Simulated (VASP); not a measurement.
OSZICAR of a VASP run on Ga₃₂As₃₁O:

### OSZICAR
```
       N       E                     dE             d eps       ncg     rms          rms(c)
DAV:   1     0.158096175307E+04    0.15810E+04   -0.94474E+04   328   0.112E+03
DAV:   2    -0.524314600329E+02   -0.16334E+04   -0.15548E+04   412   0.203E+02
DAV:   3    -0.253709299570E+03   -0.20128E+03   -0.19639E+03   392   0.737E+01
DAV:   4    -0.260762204814E+03   -0.70529E+01   -0.69503E+01   376   0.143E+01
DAV:   5    -0.260949942147E+03   -0.18774E+00   -0.18633E+00   384   0.223E+00    0.224E+01
RMM:   6    -0.253865182395E+03    0.70848E+01   -0.18794E+01   329   0.545E+00    0.146E+01
RMM:   7    -0.252944370591E+03    0.92081E+00   -0.83718E+00   328   0.413E+00    0.870E+00
RMM:   8    -0.252320686192E+03    0.62368E+00   -0.30431E+00   331   0.258E+00    0.211E+00
RMM:   9    -0.252329598119E+03   -0.89119E-02   -0.66781E-01   336   0.120E+00    0.138E+00
RMM:  10    -0.252304950634E+03    0.24647E-01   -0.20036E-01   330   0.701E-01    0.339E-01
RMM:  11    -0.252305368335E+03   -0.41770E-03   -0.14913E-02   334   0.218E-01    0.180E-01
RMM:  12    -0.252306962302E+03   -0.15940E-02   -0.70298E-03   336   0.147E-01    0.963E-02
RMM:  13    -0.252306890751E+03    0.71551E-04   -0.13704E-03   349   0.542E-02    0.365E-02
RMM:  14    -0.252306915187E+03   -0.24436E-04   -0.37251E-04   334   0.281E-02    0.776E-03
RMM:  15    -0.252306922885E+03   -0.76982E-05   -0.67547E-05   259   0.121E-02
   1 F= -.25230692E+03 E0= -.25230689E+03  d E =-.252307E+03
       N       E                     dE             d eps       ncg     rms          rms(c)
DAV:   1    -0.252603198834E+03   -0.29628E+00   -0.26942E+00   352   0.303E+00    0.640E-01
RMM:   2    -0.252616656714E+03   -0.13458E-01   -0.25024E-01   331   0.820E-01    0.547E-01
RMM:   3    -0.252614091814E+03    0.25649E-02   -0.30486E-02   342   0.298E-01    0.248E-01
RMM:   4    -0.252613425959E+03    0.66585E-03   -0.77110E-03   330   0.147E-01    0.920E-02
RMM:   5    -0.252613410802E+03    0.15157E-04   -0.25614E-03   341   0.692E-02    0.483E-02
RMM:   6    -0.252613411463E+03   -0.66108E-06   -0.42869E-04   332   0.338E-02    0.225E-02
RMM:   7    -0.252613415521E+03   -0.40580E-05   -0.81883E-05   283   0.155E-02
   2 F= -.25261342E+03 E0= -.25261339E+03  d E =-.306493E+00
       N       E                     dE             d eps       ncg     rms          rms(c)
DAV:   1    -0.252918033903E+03   -0.30462E+00   -0.17537E+01   336   0.786E+00    0.170E+00
RMM:   2    -0.253011706444E+03   -0.93673E-01   -0.18513E+00   330   0.220E+00    0.133E+00
RMM:   3    -0.253000145028E+03    0.11561E-01   -0.22772E-01   355   0.764E-01    0.757E-01
RMM:   4    -0.252993156456E+03    0.69886E-02   -0.66693E-02   329   0.420E-01    0.278E-01
RMM:   5    -0.252991497473E+03    0.16590E-02   -0.15842E-02   337   0.176E-01    0.103E-01
RMM:   6    -0.252991677376E+03   -0.17990E-03   -0.23947E-03   348   0.757E-02    0.546E-02
RMM:   7    -0.252991735979E+03   -0.58603E-04   -0.61430E-04   331   0.429E-02    0.290E-02
RMM:   8    -0.252991723365E+03    0.12614E-04   -0.15531E-04   301   0.183E-02    0.763E-03
RMM:   9    -0.252991726223E+03   -0.28584E-05   -0.35112E-05   224   0.890E-03
   3 F= -.25299173E+03 E0= -.25299167E+03  d E =-.684803E+00
       N       E                     dE             d eps       ncg     rms          rms(c)
DAV:   1    -0.253087226456E+03   -0.95503E-01   -0.53772E+00   344   0.439E+00    0.824E-01
RMM:   2    -0.253117086077E+03   -0.29860E-01   -0.42778E-01   328   0.115E+00    0.478E-01
RMM:   3    -0.253118904304E+03   -0.18182E-02   -0.61309E-02   345   0.434E-01    0.252E-01
RMM:   4    -0.253118303677E+03    0.60063E-03   -0.96436E-03   332   0.184E-01    0.116E-01
RMM:   5    -0.253118253027E+03    0.50650E-04   -0.32136E-03   335   0.937E-02    0.513E-02
RMM:   6    -0.253118283776E+03   -0.30749E-04   -0.69013E-04   354   0.456E-02    0.216E-02
RMM:   7    -0.253118290648E+03   -0.68720E-05   -0.15378E-04   327   0.212E-02    0.714E-03
RMM:   8    -0.253118290286E+03    0.36145E-06   -0.28767E-05   224   0.912E-03
   4 F= -.25311829E+03 E0= -.25311820E+03  d E =-.126564E+00
       N       E                     dE             d eps       ncg     rms          rms(c)
DAV:   1    -0.253125185319E+03   -0.68947E-02   -0.96122E-01   360   0.186E+00    0.345E-01
RMM:   2    -0.253130553560E+03   -0.53682E-02   -0.76426E-02   328   0.490E-01    0.204E-01
RMM:   3    -0.253130860077E+03   -0.30652E-03   -0.10847E-02   342   0.185E-01    0.105E-01
RMM:   4    -0.253130755120E+03    0.10496E-03   -0.18145E-03   331   0.797E-02    0.465E-02
RMM:   5    -0.253130751269E+03    0.38505E-05   -0.59165E-04   339   0.399E-02    0.218E-02
RMM:   6    -0.253130755422E+03   -0.41530E-05   -0.11979E-04   305   0.191E-02    0.923E-03
RMM:   7    -0.253130756347E+03   -0.92490E-06   -0.24523E-05   217   0.868E-03
   5 F= -.25313076E+03 E0= -.25313064E+03  d E =-.139030E+00
       N       E                     dE             d eps       ncg     rms          rms(c)
DAV:   1    -0.253152966491E+03   -0.22211E-01   -0.32162E+00   336   0.357E+00    0.574E-01
RMM:   2    -0.253169837891E+03   -0.16871E-01   -0.19584E-01   328   0.800E-01    0.172E-01
RMM:   3    -0.253171905929E+03   -0.20680E-02   -0.25888E-02   340   0.310E-01    0.111E-01
RMM:   4    -0.253171877993E+03    0.27936E-04   -0.32047E-03   331   0.114E-01    0.525E-02
RMM:   5    -0.253171920655E+03   -0.42663E-04   -0.80668E-04   333   0.541E-02    0.210E-02
RMM:   6    -0.253171932116E+03   -0.11460E-04   -0.18852E-04   332   0.237E-02    0.143E-02
RMM:   7    -0.253171934675E+03   -0.25596E-05   -0.36705E-05   232   0.114E-02
   6 F= -.25317193E+03 E0= -.25317182E+03  d E =-.411783E-01
       N       E                     dE             d eps       ncg     rms          rms(c)
DAV:   1    -0.253172991097E+03   -0.10590E-02   -0.49708E-01   352   0.140E+00    0.225E-01
RMM:   2    -0.253175606907E+03   -0.26158E-02   -0.30319E-02   328   0.316E-01    0.681E-02
RMM:   3    -0.253175929610E+03   -0.32270E-03   -0.40274E-03   340   0.122E-01    0.433E-02
RMM:   4    -0.253175927646E+03    0.19636E-05   -0.49923E-04   330   0.450E-02    0.215E-02
RMM:   5    -0.253175933836E+03   -0.61897E-05   -0.13054E-04   328   0.218E-02    0.835E-03
RMM:   6    -0.253175935369E+03   -0.15337E-05   -0.28144E-05   226   0.952E-03
   7 F= -.25317594E+03 E0= -.25317582E+03  d E =-.451790E-01
       N       E                     dE             d eps       ncg     rms          rms(c)
DAV:   1    -0.253181018861E+03   -0.50850E-02   -0.86641E-01   344   0.187E+00    0.296E-01
RMM:   2    -0.253185393678E+03   -0.43748E-02   -0.51613E-02   328   0.415E-01    0.931E-02
RMM:   3    -0.253185854037E+03   -0.46036E-03   -0.65202E-03   346   0.158E-01    0.592E-02
RMM:   4    -0.253185825670E+03    0.28367E-04   -0.73997E-04   331   0.561E-02    0.248E-02
RMM:   5    -0.253185838929E+03   -0.13259E-04   -0.19780E-04   334   0.264E-02    0.102E-02
RMM:   6    -0.253185838058E+03    0.87125E-06   -0.44532E-05   250   0.118E-02
   8 F= -.25318584E+03 E0= -.25318575E+03  d E =-.990269E-02
       N       E                     dE             d eps       ncg     rms          rms(c)
DAV:   1    -0.253185909846E+03   -0.70917E-04   -0.19285E-02   400   0.280E-01    0.449E-02
RMM:   2    -0.253186012767E+03   -0.10292E-03   -0.11782E-03   328   0.632E-02    0.141E-02
RMM:   3    -0.253186023437E+03   -0.10670E-04   -0.14834E-04   332   0.241E-02    0.896E-03
RMM:   4    -0.253186022934E+03    0.50263E-06   -0.17714E-05   208   0.867E-03
   9 F= -.25318602E+03 E0= -.25318593E+03  d E =-.100876E-01
       N       E                     dE             d eps       ncg     rms          rms(c)
DAV:   1    -0.253186602356E+03   -0.57892E-03   -0.19103E-01   344   0.859E-01    0.123E-01
RMM:   2    -0.253187470151E+03   -0.86780E-03   -0.10075E-02   328   0.176E-01    0.429E-02
RMM:   3    -0.253187513998E+03   -0.43847E-04   -0.10738E-03   344   0.657E-02    0.250E-02
RMM:   4    -0.253187511711E+03    0.22870E-05   -0.14207E-04   322   0.239E-02    0.153E-02
RMM:   5    -0.253187509821E+03    0.18902E-05   -0.46201E-05   263   0.126E-02
  10 F= -.25318751E+03 E0= -.25318742E+03  d E =-.148689E-02
       N       E                     dE             d eps       ncg     rms          rms(c)
DAV:   1    -0.253187495266E+03    0.16446E-04   -0.16499E-02   360   0.253E-01    0.368E-02
RMM:   2    -0.253187574460E+03   -0.79195E-04   -0.91174E-04   328   0.532E-02    0.131E-02
RMM:   3    -0.253187579261E+03   -0.48005E-05   -0.10056E-04   286   0.202E-02    0.789E-03
RMM:   4    -0.253187579220E+03    0.40558E-07   -0.13228E-05   203   0.734E-03
  11 F= -.25318758E+03 E0= -.25318749E+03  d E =-.155629E-02
       N       E                     dE             d eps       ncg     rms          rms(c)
DAV:   1    -0.253187411893E+03    0.16737E-03   -0.20094E-01   344   0.818E-01    0.108E-01
RMM:   2    -0.253188196177E+03   -0.78428E-03   -0.87500E-03   328   0.147E-01    0.324E-02
RMM:   3    -0.253188216102E+03   -0.19925E-04   -0.77674E-04   344   0.546E-02    0.211E-02
RMM:   4    -0.253188214499E+03    0.16025E-05   -0.98160E-05   281   0.193E-02
  12 F= -.25318821E+03 E0= -.25318812E+03  d E =-.635279E-03
```

Question: Which electronic solver shows in the log?

Answer: It is blocked Davidson (ALGO = Normal, or the opening steps of other solvers) and then RMM-DIIS (ALGO = Fast or VeryFast). The INCAR had ALGO = Fast.

Question: Can the final energy be trusted as converged?

Answer: The calculation finished and met its thresholds. It stopped with EDIFF = 1E-5, NELM = 100, NSW = 60 and EDIFFG = -0.03 after 12 ionic steps (PBE GGA, plane waves, VASP's PBE PAW potentials (set 64)).  The cell is charged, with a uniform compensating background. The supercell is sampled at Γ alone, which is coarse: total energies, pressure and levels can be off, energies of defects by several tenths of an eV.

The cell is a supercell with a defect, built from GaAs (zinc blende): O_As, charge -3. The run is not spin-polarised, so no state with unpaired spins was tried.
